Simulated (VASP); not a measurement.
# CaSb with PBEsol + D3: from relaxation to properties, part 2 of 3

What structure does CaSb take at this level, and what are its properties? The cell is invented: it takes the structure of a Materials Project entry for MgSb (space group 166 there), with some of its atoms replaced by other elements, volume scaled by an estimate. It may not be a known or stable phase.

VASP 6.6.1, plane waves and PAW; the level of theory is named at each step.

Still holding for the runs below: This run has no spin polarisation. Its electron count is odd, so without a moment it is a metal by construction.

So far. Step 2 (Relaxing cell and atoms (PBEsol + D3)): It ends with a largest force of 0.007 eV/Å and a pressure of 0.00 GPa. Step 3 (Second relaxation): It ends with forces that vanish by symmetry and a pressure of 0.00 GPa. The volume moved by under 0.01 %: the run met its threshold at the first step. The relaxed cell has a = 3.954, c = 12.889 Å (conventional setting).

### 4. Density, ELF and potential (PBEsol + D3)

Level of this step: PBEsol with D3; plane waves and PAW (Sb, Ca_sv); invented cell (VASP).

A single point on the relaxed cell gives a clean self-consistent state, with density, ELF and potential written out.

INCAR

```
SYSTEM = CaSb
PREC = Accurate
ENCUT = 400
EDIFF = 1E-06
NELM = 100
ISMEAR = -1
SIGMA = 0.05
LREAL = .FALSE.
ALGO = Normal
GGA = PS
IVDW = 11
LORBIT = 11
LWAVE = .FALSE.
LCHARG = .TRUE.
ISIF = 2
LELF = .TRUE.
LVHAR = .TRUE.
```

POSCAR

```
CaSb
1.0
    1.9770779000      1.1414664600      4.2961947500
   -1.9770779000      1.1414664600      4.2961947500
    0.0000000000     -2.2829329200      4.2961947500
Sb Ca
1 1
Direct
    0.0000000000      0.0000000000      0.0000000000
    0.5000000000      0.5000000000      0.5000000000
```

KPOINTS

```
Automatic mesh
0
Gamma
7 7 7
0 0 0
```

PAW data sets: Sb and Ca_sv (PBE family, release 64).

On the command line:

```console
$ mpirun -np 1 vasp_std
```

Output:

```text
[... set-up lines as in an earlier step ...]
 entering main loop
       N       E                     dE             d eps       ncg     rms          rms(c)
[... 11 cycles as in an earlier step ...]
   1 F= -.86237365E+01 E0= -.86185645E+01  d E =-.103440E-01
```

It took 16 s on 1 MPI rank of Intel Xeon Platinum 8375C at 2.90GHz (Ice Lake), shared host; peak memory 0.19 GiB.

From OUTCAR (step 4):

```text
The static configuration has the point symmetry D_3d.

 Found     44 irreducible k-points:

   NELECT =      15.0000    total number of electrons

 E-fermi :   4.8652

 Edisp (eV)   -0.43211

[... 20 parts as in an earlier step ...]
```

Numbers from this step:

```yaml
scf_cycles: 11
```

Valence electrons inside each PAW sphere by angular momentum. Sphere charges, by row:

```tsv
atom	s (e)	p (e)	d (e)	tot (e)
Sb1	1.158	1.317	0.011	2.486
Ca2	2.046	5.849	0.278	8.173
```

Valence density in the ac plane of the conventional cell at fractional y = 0.002, with atoms of Sb and Ca within 0.2 Å of it. It is the smooth field of the valence electrons, not physical close to the nuclei.

Ten steps, logarithmic in the rise over the least value, from '0' (-0.2 e/Å³) to '9' (6.0 e/Å³), each cell a mean:
```
34554443444543
55544433344455
44444333334444
33333444433333
33333444433333
33334444443333
33344444444333
33344444444433
33344444444433
44444444444444
77544333334567
99854333334689
98754333334689
65444444444455
33444444444433
33444444444433
33344444444433
33334444444333
33333444443333
33333444433333
44433344433344
44444333344444
45544433444555
03454443444542
```
Columns run along a (4.0 Å), rows up along c (12.9 Å), edges of the conventional cell, whose origin can differ from the input's. Atoms in or near the plane, at fractional coordinates: Sb at (0.00, 0.00), Ca at (0.00, 0.50).

Electrostatic potential energy in the ac plane of the conventional cell at fractional y = 0.002, with atoms of Sb and Ca within 0.2 Å of it. With pseudopotentials it is smooth inside the atoms' cores, unlike the true potential.

Values in eV, 24 rows by 14 columns, each cell a mean:
```
-59 -58 -48 -18  -3   1   3   3   2   0  -7 -32 -55 -59
-27 -20 -10  -3   0   1   1   2   1   1  -1  -5 -14 -24
  0   1   1   1   0  -1  -1  -2  -1   0   1   1   1   1
  3   2   2   1  -1  -3  -4  -5  -4  -2   0   1   2   3
  3   3   2   1  -1  -2  -3  -4  -3  -2   0   1   2   3
  4   3   3   2   1   0  -1  -1  -1   0   1   2   3   3
  4   4   3   2   1  -1  -2  -2  -1   0   2   3   4   4
  4   4   3   2   0  -3  -4  -5  -4  -2   1   3   3   4
  2   2   2   1   0  -2  -3  -3  -3  -1   1   2   2   2
 -4  -3  -2   0   1   1   1   0   1   1   0  -1  -2  -4
-21 -18 -12  -6  -1   1   2   2   1   0  -3  -8 -14 -19
-37 -31 -22 -12  -4   0   1   2   1  -2  -7 -17 -26 -34
-31 -27 -19 -10  -3   0   2   2   1  -1  -6 -14 -22 -29
-12 -10  -6  -3   0   1   2   2   1   1  -1  -4  -8 -11
  0   0   1   1   1   0  -1  -1  -1   0   1   1   0   0
  3   3   3   2   0  -2  -4  -5  -4  -2   1   2   3   3
  4   4   3   2   0  -2  -4  -4  -3  -1   1   3   4   4
  4   4   3   2   1   0  -1  -1   0   1   2   3   3   4
  3   3   2   2   0  -1  -2  -2  -1   0   1   2   3   3
  3   2   2   1  -1  -3  -4  -5  -4  -2   0   1   2   3
  2   2   2   1  -1  -2  -3  -4  -3  -2   0   1   2   2
 -5  -3  -1   0   1   0   0   0   0   0   0  -1  -2  -4
-49 -42 -26  -7  -1   1   2   2   2   1  -3 -14 -34 -46
-60 -60 -56 -25  -4   1   3   3   2  -1  -9 -41 -59 -60
```
Columns run along a (4.0 Å; values clipped at the 3rd and 97th percentile), rows up along c (12.9 Å), edges of the conventional cell, whose origin can differ from the input's. Atoms in or near the plane, at fractional coordinates: Sb at (0.00, 0.00), Ca at (0.00, 0.50).

ELF in the ac plane of the conventional cell at fractional y = 0.002, with atoms of Sb and Ca within 0.2 Å of it. It is the smooth field of the valence electrons, not physical close to the nuclei.

Ten even steps from '_' (0.04) to '@' (0.87), each cell a mean:
```
##%%@@@@%%**--::==##%%@@%%##
@@@@@@@@##==....::++%%@@@@@@
@@@@%%++::________..--**%%@@
++==::..______________..--++
..________________________..
__....::------------::::..__
....::==**##%%%%%%##++--::..
....--++##%%%%%%%%%%**==::..
__..::++##%%%%%%%%##**==::__
..____::==**%%%%##**--..__..
##**==..__::==++--..__--++##
**##%%++____....____::##%%**
######--____::::..__..++####
====::..::==****++--....--==
____..--**##%%%%%%##++::____
....--++##%%%%%%%%##**==::..
....--++##%%%%%%%%##**==::..
....::--++********++==--....
______..................____
::....__________________..::
####++::____________..--**##
@@@@@@##==..______::**%%@@@@
@@@@@@@@%%++::::--**%%@@@@@@
**##%%@@%%**--::==##%%%%%%**
```
Columns run along a (4.0 Å), rows up along c (12.9 Å), edges of the conventional cell, whose origin can differ from the input's. Atoms in or near the plane, at fractional coordinates: Sb at (0.00, 0.00), Ca at (0.00, 0.50).

In this run the pressure is 0.00 GPa, small enough to go on.

### 5. Bands along the symmetry lines (PBEsol + D3)

Levels along the symmetry lines show where the bands peak and cross; KPOINTS_OPT computes them in the converged potential.

INCAR: that of step 4 with these lines changed.

```diff
@@ -13,5 +13,2 @@
 LWAVE = .FALSE.
-LCHARG = .TRUE.
-ISIF = 2
-LELF = .TRUE.
-LVHAR = .TRUE.
+LCHARG = .FALSE.
```

POSCAR is that of step 4.

KPOINTS is that of step 4.

KPOINTS_OPT

```
Line mode
16
Line-mode
Reciprocal
  0.00000000   0.00000000   0.00000000 GAMMA
  0.50000000   0.00000000   0.00000000 L

  0.50000000   0.00000000   0.00000000 L
  0.50000000   0.21372831  -0.21372831 B1

  0.78627169   0.50000000   0.21372831 B
  0.50000000   0.50000000   0.50000000 Z

  0.50000000   0.50000000   0.50000000 Z
  0.00000000   0.00000000   0.00000000 GAMMA

  0.00000000   0.00000000   0.00000000 GAMMA
  0.35686416   0.00000000  -0.35686416 X

  0.64313584   0.35686416   0.00000000 Q
  0.50000000   0.50000000   0.00000000 F

  0.50000000   0.50000000   0.00000000 F
  0.64313584   0.64313584   0.21372831 P1

  0.64313584   0.64313584   0.21372831 P1
  0.50000000   0.50000000   0.50000000 Z

  0.50000000   0.00000000   0.00000000 L
  0.78627169   0.35686416   0.35686416 P
```

On the command line:

```console
$ mpirun -np 1 vasp_std
```

Output:

```text
[... set-up lines as in an earlier step ...]
 entering main loop
       N       E                     dE             d eps       ncg     rms          rms(c)
[... 11 cycles as in an earlier step ...]
   1 F= -.86237365E+01 E0= -.86185645E+01  d E =-.103440E-01
 Start KPOINTS_OPT (optional k-point list driver)
k-point batch [1-44\144]
       N       E                     dE             ncg
DAV:   1    -0.363014968217E+04   -0.18405E+05      976
DAV:   2    -0.711420707119E+04   -0.34841E+04     1037
DAV:   3    -0.731023613076E+04   -0.19603E+03     1892
DAV:   4    -0.731430473916E+04   -0.40686E+01     1207
DAV:   5    -0.731458379074E+04   -0.27905E+00     1562
DAV:   6    -0.731458627865E+04   -0.24879E-02     1237
DAV:   7    -0.731458641328E+04   -0.13464E-03     1605
DAV:   8    -0.731458641562E+04   -0.23358E-05      923
DAV:   9    -0.731458641581E+04   -0.19299E-06      837
[...]
k-point batch [133-144\144]
       N       E                     dE             ncg
DAV:   1     0.112794757438E+05   -0.59916E+04      264
DAV:   2     0.103828265904E+05   -0.89665E+03      282
DAV:   3     0.103270256451E+05   -0.55801E+02      513
DAV:   4     0.103260123329E+05   -0.10133E+01      327
DAV:   5     0.103259664828E+05   -0.45850E-01      423
DAV:   6     0.103259659008E+05   -0.58195E-03      341
DAV:   7     0.103259658656E+05   -0.35236E-04      461
DAV:   8     0.103259658653E+05   -0.29512E-06      248
```

The job ended after 49 s (1 MPI rank; peak memory 0.2 GiB).

From OUTCAR (step 5):

```text
   NELECT =      15.0000    total number of electrons

 E-fermi :   4.8652

 Edisp (eV)   -0.43211

[... 20 parts as in an earlier step ...]

[... 2 further parts left out ...]
```

Spin-orbit coupling is off here; with elements this heavy it splits and shifts levels by tenths of an eV or more.

The electronic bands at the labelled points (eV, zero at the Fermi level; # counts the bands kept):

```tsv
point	#1	#2	#3	#4	#5
Γ	-9.87	-0.74	0.72	1.97	1.97
0.47 of the way	-9.27	-1.36	-1.15	0.57	1.67
L	-8.19	-3.79	-1.72	-0.29	2.67
0.53 of the way	-8.11	-3.27	-1.59	-1.52	2.82
B1	-8.15	-2.50	-2.11	-1.69	2.76
jump to B	-8.15	-2.50	-2.11	-1.69	2.76
0.47 of the way	-8.72	-3.16	-1.48	-0.14	3.20
Z	-9.14	-4.08	0.53	0.53	3.30
0.53 of the way	-9.58	-2.71	1.07	1.07	2.44
Γ	-9.87	-0.74	0.72	1.97	1.97
0.47 of the way	-9.05	-1.71	-1.19	-0.11	1.76
X	-8.11	-2.48	-2.38	-1.43	2.06
jump to Q	-8.11	-2.48	-2.38	-1.43	2.06
0.47 of the way	-8.27	-2.90	-1.34	-1.06	1.31
F	-8.37	-3.06	-1.28	0.37	0.64
0.53 of the way	-8.35	-3.05	-1.60	0.29	1.00
P1	-8.34	-3.02	-2.04	0.14	1.57
0.53 of the way	-8.89	-3.53	-0.95	0.38	2.89
Z	-9.14	-4.08	0.53	0.53	3.30
jump to L	-8.19	-3.79	-1.72	-0.29	2.67
0.53 of the way	-8.24	-3.52	-1.89	-0.15	2.21
P	-8.34	-3.02	-2.04	0.14	1.57
```

Of the projections kept (Sb, Ca), the largest for each band there; the rest of the weight can lie on other orbitals:

```tsv
point	#1	#2	#3	#4	#5
Γ	Sb 0.96	Sb 0.90	Ca 0.82	Sb 0.98	Sb 0.98
L	Sb 0.97	Sb 0.78	Sb 0.66	Sb 0.69	Ca 0.95
B1	Sb 0.97	Sb 0.84	Sb 0.79	Sb 0.73	Ca 0.85
B	Sb 0.97	Sb 0.84	Sb 0.79	Sb 0.73	Ca 0.85
Z	Sb 0.95	Sb 0.69	Sb 0.62	Sb 0.62	Ca 0.94
Γ	Sb 0.96	Sb 0.90	Ca 0.82	Sb 0.98	Sb 0.98
```

The electronic bands as a text plot (rows in eV, shown from -8.0 to 3.3 only; labels by their first letter):

```
    3.1 |               *********                        ****
    2.6 |      *********         **         **          *    **
    2.1 |*    *                    * *    **  **       *       *
    1.6 |** **                      * *  *      *    **         *
    1.2 | **                      *** ***        *
    0.7 |** *                *****   ****         ***      **
    0.2 |    **            ****          *         *********    *
   -0.2 |  *   ***        *                       *       *  ***
   -0.7 |** *     *      *  *        **** **     *
   -1.2 |  ***     *       *        *   ****    ****     *
   -1.6 |    ************ *                 *****   *   *    **
   -2.1 |            * ***         *      *   *      * *       **
   -2.6 |     *       ****        *        *  ***     *
   -3.1 |           **    *      *          **   ***** **       *
   -3.5 |      ** **       **                            *   ***
   -4.0 |        *           ****                         ***
   -4.5 |
   -4.9 |
   -5.4 |
   -5.9 |
   -6.4 |
   -6.8 |
   -7.3 |
   -7.8 |
         Γ       L    B|B      Z     Γ        X|Q  F P     Z|L  P
```

There is no gap at this level.

### 6. Total and projected DOS (PBEsol + D3)

A density of states needs more k-points than a total energy; ISMEAR = -5 takes tetrahedra, and LORBIT projects the states on the PAW spheres. The mesh is finer than in the run before.

INCAR: that of step 5 with these lines changed.

```diff
@@ -5,3 +5,3 @@
 NELM = 100
-ISMEAR = -1
+ISMEAR = -5
 SIGMA = 0.05
@@ -14 +14,2 @@
 LCHARG = .FALSE.
+NEDOS = 2001
```

POSCAR is that of step 5.

KPOINTS

```
Automatic mesh
0
Gamma
10 10 10
0 0 0
```

On the command line:

```console
$ mpirun -np 1 vasp_std
```

Output:

```text
[... set-up lines as in an earlier step ...]
 entering main loop
       N       E                     dE             d eps       ncg     rms          rms(c)
DAV:   1     0.770476754068E+02    0.77048E+02   -0.59889E+03  2576   0.916E+02
DAV:   2    -0.370960680372E+01   -0.80757E+02   -0.79083E+02  2747   0.259E+02
DAV:   3    -0.814130595506E+01   -0.44317E+01   -0.43868E+01  4931   0.492E+01
DAV:   4    -0.822685522818E+01   -0.85549E-01   -0.85537E-01  3214   0.674E+00
DAV:   5    -0.823085247544E+01   -0.39972E-02   -0.39929E-02  4000   0.118E+00    0.382E+00
DAV:   6    -0.819456743428E+01    0.36285E-01   -0.25029E-02  3571   0.187E+00    0.233E+00
DAV:   7    -0.817948779671E+01    0.15080E-01   -0.41788E-02  3041   0.245E+00    0.129E-01
DAV:   8    -0.817914912365E+01    0.33867E-03   -0.37409E-03  3805   0.585E-01    0.571E-02
DAV:   9    -0.817921091663E+01   -0.61793E-04   -0.27986E-04  3562   0.160E-01    0.217E-02
DAV:  10    -0.817921869376E+01   -0.77771E-05   -0.21175E-05  3523   0.435E-02    0.503E-03
DAV:  11    -0.817921790127E+01    0.79249E-06   -0.27157E-06  3098   0.150E-02
   1 F= -.86113234E+01 E0= -.86113234E+01  d E =0.000000E+00
 -----------------------------------------------------------------------------
|                                                                             |
|           W    W    AA    RRRRR   N    N  II  N    N   GGGG   !!!           |
|           W    W   A  A   R    R  NN   N  II  NN   N  G    G  !!!           |
|           W    W  A    A  R    R  N N  N  II  N N  N  G       !!!           |
|           W WW W  AAAAAA  RRRRR   N  N N  II  N  N N  G  GGG   !            |
|           WW  WW  A    A  R   R   N   NN  II  N   NN  G    G                |
|           W    W  A    A  R    R  N    N  II  N    N   GGGG   !!!           |
|                                                                             |
|     Tetrahedron method does not include variations of the Fermi             |
|     occupations, so forces and stress will be inaccurate. We suggest        |
|     using a different smearing scheme ISMEAR = 1 or 2 for metals in         |
|     relaxations.                                                            |
|                                                                             |
 -----------------------------------------------------------------------------
```

Elapsed: 35 s, on 1 MPI rank; peak memory 0.22 GiB.

From OUTCAR (step 6):

```text
   k-points           NKPTS =    116   k-points in BZ     NKDIM =    116   number of bands    NBANDS=     11

   NELECT =      15.0000    total number of electrons

 E-fermi :   4.7613

 k-point     1 :       0.0000    0.0000    0.0000
  band No.  band energies     occupation
    ...
      2     -16.8211      2.00000
      3     -16.7942      2.00000
      4     -16.7942      2.00000
      5      -4.9963      2.00000
      6       4.1243      2.00000
      7       5.5812      0.00000
      8       6.8393      0.00000
      9       6.8393      0.00000
     10       7.7882      0.00000
     11       7.7882      0.00000

 Edisp (eV)   -0.43211

  Total      -0.00854    -0.00854     0.08175     0.00000     0.00000     0.00000
  in kB      -0.23534    -0.23534     2.25152     0.00000     0.00000     0.00000
  external pressure =        0.59 kB  Pullay stress =        0.00 kB

 POSITION                                       TOTAL-FORCE (eV/Angst)
 -----------------------------------------------------------------------------------
      0.00000      0.00000      0.00000         0.000000     -0.000000      0.000000
      0.00000      0.00000      6.44429        -0.000000      0.000000     -0.000000
 -----------------------------------------------------------------------------------
    total drift:                               -0.000000      0.000000      0.000000

  FREE ENERGIE OF THE ION-ELECTRON SYSTEM (eV)
  ---------------------------------------------------
  free  energy   TOTEN  =        -8.6113234100 eV

  energy  without entropy=       -8.6113234100  energy(sigma->0) =       -8.61132341

[... 6 parts as in an earlier step ...]

[... 10 further parts left out ...]
```

With tetrahedra the forces and stress of a metal are not exact derivatives of the energy.

Numbers from this step:

| Item | Value |
| --- | --- |
| irreducible k-points | 116 |
| free energy (TOTEN) | -8.611 eV |
| Fermi energy | 4.761 eV |
| pressure | 0.05936 GPa |
| DOS at the Fermi level | 1.238 states/eV/cell |

The density of states has structure finer than the step of the table below, so its rows give means over 1 eV, whole bins alone (the curve runs from -12.0 to 3.02 eV). Peaks (eV: height): total -8.1: 3.23, -2.7: 2.38, -1.4: 3.09, 2.7: 2.61; Sb p -2.7: 0.556, -1.4: 0.873, -0.2: 0.420; Ca d -1.4: 0.223, 2.8: 0.965; Sb s -8.1: 1.90.

States under -12.0 eV and over 3.0 eV are left out. Density of states against energy, zero at the Fermi level; means over each step; values in states/eV/cell:

```tsv
energy (eV)	total	Sb p	Ca d	Sb s
-11	0	0	0	0
-10	0.0427	4.8e-5	2.8e-5	0.0203
-9	0.837	0.00258	0.00295	0.437
-8	1.12	0.00170	0.0103	0.645
-7	0	0	0	0
-6	0	0	0	0
-5	0	0	0	0
-4	0.0568	0.0111	7.6e-4	2.6e-4
-3	1.43	0.329	0.0334	0.0192
-2	1.25	0.318	0.0632	0.0178
-1	1.65	0.472	0.113	0.0112
0	1.18	0.369	0.111	0.00562
1	0.583	0.145	0.0924	0.00350
2	0.998	0.0552	0.291	0.0117
```

The finer mesh and the other smearing move the Fermi level by -0.10 eV from the 7×7×7 run, one measure of the sampling error in the zero of the bands above. Of the states within 0.3 eV of the Fermi level, the largest shares in the PAW spheres are Sb p 31 % and Ca d 9 %. The rest lies in smaller channels or between the spheres.

### 7. A semilocal run for the hybrid's start

This step: PBE; plane waves and PAW (Sb, Ca_sv); invented cell (VASP 6.6.1).

A hybrid converges badly from random orbitals, so a cheap semilocal run writes a WAVECAR on the same mesh first.

INCAR

```
SYSTEM = CaSb
PREC = Accurate
ENCUT = 400
EDIFF = 1E-05
NELM = 100
ISMEAR = -1
SIGMA = 0.05
LREAL = .FALSE.
ALGO = Normal
GGA = PE
LORBIT = 11
LWAVE = .TRUE.
LCHARG = .FALSE.
```

POSCAR is that of step 6.

KPOINTS

```
Automatic mesh
0
Gamma
4 4 4
0 0 0
```

On the command line:

```console
$ mpirun -np 1 vasp_std
```

Output:

```text
[banner, memory and clock lines left out]
running    1 mpi-ranks, on    1 nodes
 distrk:  each k-point on    1 cores,    1 groups
 distr:  one band on    1 cores,    1 groups

 POSCAR found type information on POSCAR SbCa
 POSCAR found :  2 types and       2 ions
 LDA part: xc-table for (Slater+PW92), standard interpolation
 POSCAR, INCAR and KPOINTS ok, starting setup
 FFT: planning ... GRIDC
 FFT: planning ... GRID_SOFT
 FFT: planning ... GRID
 WAVECAR not read
 entering main loop
       N       E                     dE             d eps       ncg     rms          rms(c)
DAV:   1     0.779441103153E+02    0.77944E+02   -0.61714E+03   286   0.930E+02
DAV:   2    -0.313573418424E+01   -0.81080E+02   -0.79383E+02   310   0.258E+02
DAV:   3    -0.755112906667E+01   -0.44154E+01   -0.43331E+01   558   0.492E+01
DAV:   4    -0.762604988409E+01   -0.74921E-01   -0.74830E-01   369   0.662E+00
DAV:   5    -0.762943961317E+01   -0.33897E-02   -0.33892E-02   456   0.114E+00    0.382E+00
DAV:   6    -0.759489907832E+01    0.34541E-01   -0.31749E-02   422   0.211E+00    0.236E+00
DAV:   7    -0.758642525306E+01    0.84738E-02   -0.49093E-02   342   0.265E+00    0.154E-01
DAV:   8    -0.758588261855E+01    0.54263E-03   -0.45306E-03   376   0.743E-01    0.582E-02
DAV:   9    -0.758602838483E+01   -0.14577E-03   -0.47207E-04   436   0.150E-01    0.223E-02
DAV:  10    -0.758604963406E+01   -0.21249E-04   -0.46124E-05   350   0.691E-02    0.617E-03
DAV:  11    -0.758604948278E+01    0.15128E-06   -0.22558E-06   206   0.153E-02
   1 F= -.75860495E+01 E0= -.75817278E+01  d E =-.864342E-02
 writing wavefunctions
```

It took 6.2 s on 1 MPI rank; peak memory 0.17 GiB.

OUTCAR, selected parts (step 7):

```text
   k-points           NKPTS =     13   k-points in BZ     NKDIM =     13   number of bands    NBANDS=     11

   NELECT =      15.0000    total number of electrons

 E-fermi :   5.2072

 k-point     1 :       0.0000    0.0000    0.0000
  band No.  band energies     occupation
    ...
      2     -16.8303      2.00000
      3     -16.8185      2.00000
      4     -16.8185      2.00000
      5      -4.8407      2.00000
      6       4.2436      2.00000
      7       5.7450      0.00004
      8       6.9794      0.00000
      9       6.9794      0.00000
     10       7.9105      0.00000
     11       7.9105      0.00000

  Total        1.0430849      1.0430849      1.5056807      0.0000000     -0.0000000      0.0000000
  in kB       28.7281788     28.7281789     41.4687858      0.0000000     -0.0000000      0.0000000
  external PRESSURE =      32.9750479 kB  Pullay stress =       0.0000000 kB

  FREE ENERGIE OF THE ION-ELECTRON SYSTEM (eV)
  ---------------------------------------------------
  free  energy   TOTEN  =        -7.5860494828 eV

  energy  without entropy=       -7.5774060579  energy(sigma->0) =       -7.58172777

[... 7 parts as in an earlier step ...]

[... 10 further parts left out ...]
```

At this level the cell is under a pressure of 3.3 GPa, so at these settings it is away from equilibrium.

Numbers from this step:

```yaml
irreducible_k_points: 13
free_energy_toten: -7.586 eV
energy_at_zero_smearing: -7.582 eV
fermi_energy: 5.207 eV
pressure: 3.298 GPa
```

(Part 2 of 3 ends here.)

[Lines on the potential files, build, host, timing and source positions are cut from VASP's logs without a mark.]

[Logs are printed without paths, hosts, clocks, repeated set-up lines and the standing remarks that a program may print on its own settings, such as how far it seeks lower states.]

[Hosts, paths, dates, database ids (printed as entryN), source tags and the programs' standing remarks are cut or masked in the printed files.]

[A measured line is paired with the nearest computed mode of its activity, which favours agreement.]

[In band tables of VASP the shares of atoms and orbitals are scaled to a sum of 1 inside the atoms' spheres.]
